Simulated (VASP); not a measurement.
Calculation: PBEsol GGA, VASP's PBE PAW potentials (set 64) (plane waves; VASP 6.6.1).

A VASP calculation is set up with these files.

KPOINTS:
```
Automatic
0
G
  13 13 13
0 0 0
```

POSCAR:
```
MoN
1
   -0.0000000000     2.1469763124     2.1469763124
    2.1469763124     0.0000000000     2.1469763124
    2.1469763124     2.1469763124     0.0000000000
N Mo
1 1
Direct
  0.0000000000   0.0000000000   0.0000000000
  0.5000000000   0.5000000000   0.5000000000
```

INCAR:
```
ENCUT = 520   # plane-wave cut-off (eV)
LASPH = .TRUE.
LCHARG = .FALSE.
LMAXMIX = 4   # l cut-off of mixed one-centre charges
SYSTEM = MoN
NSW = 60   # most ionic steps
SIGMA = 0.1   # width (eV)
GGA = PS   # PBEsol
EDIFF = 1E-6   # SCF stop (eV)
LWAVE = .FALSE.
LREAL = .FALSE.   # projection in real space or not
ALGO = Normal   # blocked Davidson
IBRION = 2
NELM = 100
ISMEAR = 1
EDIFFG = -0.01
ISIF = 3   # ions, shape and volume
PREC = Accurate
```

POTCAR, in this order: N Mo_sv (PBE.64 set). Program: vasp_std.

Output of the run:

### OSZICAR
```
       N       E                     dE             d eps       ncg     rms          rms(c)
DAV:   1     0.149913348753E+03    0.14991E+03   -0.11954E+04  2184   0.150E+03
DAV:   2    -0.190193554961E+02   -0.16893E+03   -0.16572E+03  2589   0.422E+02
DAV:   3    -0.238869218138E+02   -0.48676E+01   -0.46963E+01  2532   0.679E+01
DAV:   4    -0.239304975054E+02   -0.43576E-01   -0.43555E-01  2454   0.613E+00
DAV:   5    -0.239307839729E+02   -0.28647E-03   -0.28647E-03  2510   0.447E-01    0.332E+01
DAV:   6    -0.211059620275E+02    0.28248E+01   -0.17296E+01  2434   0.389E+01    0.914E+00
DAV:   7    -0.208364184381E+02    0.26954E+00   -0.15282E+00  2379   0.116E+01    0.876E+00
DAV:   8    -0.208045957701E+02    0.31823E-01   -0.19092E-01  2434   0.448E+00    0.161E+00
DAV:   9    -0.208004377771E+02    0.41580E-02   -0.77319E-03  2349   0.105E+00    0.397E-01
DAV:  10    -0.207997525009E+02    0.68528E-03   -0.39334E-03  2464   0.678E-01    0.107E-01
DAV:  11    -0.207997676192E+02   -0.15118E-04   -0.19271E-04  2449   0.156E-01    0.101E-01
DAV:  12    -0.207997502033E+02    0.17416E-04   -0.61894E-05  2399   0.803E-02    0.137E-03
DAV:  13    -0.207997502846E+02   -0.81300E-07   -0.41908E-07  1387   0.719E-03
   1 F= -.20799750E+02 E0= -.20799721E+02  d E =-.207998E+02
```

File OUTCAR:
```
------------------------ aborting loop because EDIFF is reached ----------------------------------------
  FORCE on cell =-STRESS in cart. coord.  units (eV):
  Direction    XX          YY          ZZ          XY          YZ          ZX
  --------------------------------------------------------------------------------------
  Total       -0.0014754     -0.0014754     -0.0014754     -0.0000000      0.0000000      0.0000000
  in kB       -0.1194247     -0.1194247     -0.1194247     -0.0000000      0.0000000      0.0000000
  external PRESSURE =      -0.1194247 kB  Pullay stress =       0.0000000 kB
  volume of cell :       19.79
      direct lattice vectors                 reciprocal lattice vectors
     0.000000000  2.146976312  2.146976312    -0.232885662  0.232885662  0.232885662
     2.146976312  0.000000000  2.146976312     0.232885662 -0.232885662  0.232885662
     2.146976312  2.146976312  0.000000000     0.232885662  0.232885662 -0.232885662
  FREE ENERGIE OF THE ION-ELECTRON SYSTEM (eV)
  ---------------------------------------------------
  free  energy   TOTEN  =       -20.7997502846 eV

  energy  without entropy=      -20.7996633289  energy(sigma->0) =      -20.79972130

 reached required accuracy - stopping structural energy minimisation
```
(Selected blocks of OUTCAR.)

OUTCAR:
```
 val. band max:       13.9228427029   @ k =  -0.1538   0.2308   0.0769

 cond. band min:      13.9322470244   @ k =  -0.3077   0.3077   0.0000


 Fermi energy:        13.9311739187

 k-point     1 :       0.0000    0.0000    0.0000
  band No.  band energies     occupation
      1     -48.4198      2.00000
      2     -22.2056      2.00000
      3     -22.2056      2.00000
      4     -22.2056      2.00000
      5      -4.2384      2.00000
      6      10.4769      2.00000
      7      10.4769      2.00000
      8      10.4769      2.00000
      9      11.0094      2.00000
     10      11.0094      2.00000
     11      11.0094      2.00000
     12      12.6527      2.00000
     13      12.6527      2.00000

 k-point     2 :       0.0769    0.0000    0.0000
  band No.  band energies     occupation
      1     -48.4136      2.00000
      2     -22.2577      2.00000
      3     -22.2103      2.00000
      4     -22.2103      2.00000
      5      -4.1079      2.00000
      6       9.5862      2.00000
      7       9.7501      2.00000
      8       9.7501      2.00000
      9      11.2532      2.00000
     10      11.2532      2.00000
     11      11.5807      2.00000
     12      13.4177      2.00000
     13      13.4177      2.00000

 k-point     3 :       0.1538    0.0000    0.0000
  band No.  band energies     occupation
      1     -48.3964      2.00000
      2     -22.3997      2.00000
      3     -22.2233      2.00000
      4     -22.2233      2.00000
      5      -3.7379      2.00000
      6       8.2821      2.00000
      7       8.6971      2.00000
      8       8.6971      2.00000
      9      11.6855      2.00000
     10      11.6855      2.00000
     11      12.1357      2.00000
     12      14.8549     -0.00000
     13      14.8549     -0.00000

 k-point     4 :       0.2308    0.0000    0.0000
  band No.  band energies     occupation
      1     -48.3720      2.00000
      2     -22.5949      2.00000
      3     -22.2415      2.00000
...
```

The structure was generated: MoN was put into the rocksalt type (Fm-3m), which need not be its known phase. It was relaxed first, which changed the volume by +12 %. The start is the result of an earlier pass. The electron count is odd and the run is not spin-polarised, which forces a metal. VASP warned that the highest band is occupied, so more bands are needed.
